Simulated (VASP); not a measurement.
These are LDA (Ceperley-Alder, Perdew-Zunger), VASP's LDA PAW potentials (set 64) (plane waves; VASP) values and carry that method's errors.

VASP input:

KPOINTS:
```
Automatic mesh
0
Gamma
3 3 3
0 0 0
```

POSCAR:
```
BaTiO3
1
    2.8482550000     1.6444410000     2.3355600000
   -2.8482550000     1.6444410000     2.3355600000
    0.0000000000    -3.2888820000     2.3355600000
Ba Ti O
1 1 3
Direct
 -0.0126960000   0.0040130000   0.0218730000
  0.5154800000   0.5228750000   0.4994500000
  0.4817780000   0.9466110000   0.4788790000
  0.4936960000   0.4977250000   0.9683130000
  0.9928320000   0.4998670000   0.5025750000
```

### INCAR
```
SYSTEM = BaTiO3
PREC = Accurate
ENCUT = 400
EDIFF = 1E-6
NELM = 100
ALGO = Normal
LREAL = .FALSE.
LASPH = .TRUE.
ISMEAR = 0
SIGMA = 0.01
LMAXMIX = 4
LWAVE = .FALSE.
LCHARG = .FALSE.
ISIF = 2
```

POTCAR, in this order: Ba_sv Ti_sv O (LDA.64 set). Program: vasp_std.

What VASP printed:

**OSZICAR**
```
       N       E                     dE             d eps       ncg     rms          rms(c)
DAV:   1     0.396187571849E+03    0.39619E+03   -0.18505E+04   672   0.149E+03
DAV:   2    -0.149072972978E+02   -0.41109E+03   -0.40259E+03   848   0.437E+02
DAV:   3    -0.520511541691E+02   -0.37144E+02   -0.37104E+02   944   0.131E+02
DAV:   4    -0.537571816608E+02   -0.17060E+01   -0.17050E+01  1008   0.248E+01
DAV:   5    -0.538060257438E+02   -0.48844E-01   -0.48843E-01   920   0.323E+00    0.252E+01
DAV:   6    -0.441860452320E+02    0.96200E+01   -0.72007E+01  1072   0.796E+01    0.107E+01
DAV:   7    -0.440352275431E+02    0.15082E+00   -0.12840E+01   920   0.279E+01    0.728E+00
DAV:   8    -0.438392850651E+02    0.19594E+00   -0.12107E+00   920   0.111E+01    0.247E+00
DAV:   9    -0.438459014503E+02   -0.66164E-02   -0.16680E-01   856   0.301E+00    0.992E-01
DAV:  10    -0.438351028328E+02    0.10799E-01   -0.83412E-02   904   0.308E+00    0.229E-01
DAV:  11    -0.438346064951E+02    0.49634E-03   -0.59443E-03   936   0.568E-01    0.954E-02
DAV:  12    -0.438343659003E+02    0.24059E-03   -0.13409E-03   888   0.370E-01    0.416E-02
DAV:  13    -0.438343723959E+02   -0.64956E-05   -0.17581E-04   824   0.105E-01    0.153E-02
DAV:  14    -0.438343693550E+02    0.30409E-05   -0.35396E-05  1064   0.605E-02    0.735E-03
DAV:  15    -0.438343691381E+02    0.21685E-06   -0.44162E-06   720   0.181E-02
   1 F= -.43834369E+02 E0= -.43834369E+02  d E =-.266239E-76
```

### OUTCAR
```
------------------------ aborting loop because EDIFF is reached ----------------------------------------
  FORCE on cell =-STRESS in cart. coord.  units (eV):
  Direction    XX          YY          ZZ          XY          YZ          ZX
  --------------------------------------------------------------------------------------
  Total       -1.9874841     -3.0430925     -3.0875429     -1.3456636      1.0909482     -1.7856029
  in kB      -48.5148616    -74.2824621    -75.3675063    -32.8479027     26.6302525    -43.5869037
  external PRESSURE =     -66.0549433 kB  Pullay stress =       0.0000000 kB
  volume of cell :       65.64
      direct lattice vectors                 reciprocal lattice vectors
     2.848255000  1.644441000  2.335560000     0.175546080  0.101351564  0.142720946
    -2.848255000  1.644441000  2.335560000    -0.175546080  0.101351564  0.142720946
     0.000000000 -3.288882000  2.335560000     0.000000000 -0.202703127  0.142720946
 POSITION                                       TOTAL-FORCE (eV/Angst)
 -----------------------------------------------------------------------------------
      2.80066      1.55822      2.36637         0.274465      0.731395     -0.152611
     -0.02106      0.06488      3.59164         0.857232     -1.151974     -0.282399
     -1.32396      0.77392      4.45454        -1.731498      1.244137      1.470488
     -0.01148     -1.55433      4.57708         0.470033     -0.782920     -0.023085
      1.40409      0.80175      4.66008         0.129767     -0.040638     -1.012393
 -----------------------------------------------------------------------------------
    total drift:                                0.001189     -0.000604      0.000069
  FREE ENERGIE OF THE ION-ELECTRON SYSTEM (eV)
  ---------------------------------------------------
  free  energy   TOTEN  =       -43.8343691381 eV

  energy  without entropy=      -43.8343691381  energy(sigma->0) =      -43.83436914
```
(Selected blocks of OUTCAR.)

At this cut-off the stress carries a Pulay error, which pulls relaxed volumes low.

The structure is a computed database's rhombohedral BaTiO3 entry with its atoms deliberately displaced from their sites, hence the large forces and the lack of symmetry; how the undisplaced crystal stands against other phases isn't given here. The cell was not relaxed at this level. The k-mesh is coarse (spacing up to 0.52 per Å, 2π included), so the numbers may not be converged in it. The run is one of a series of settings (KPOINTS 3×3×3 Γ-centred mesh against the base run), some of them coarse on purpose.
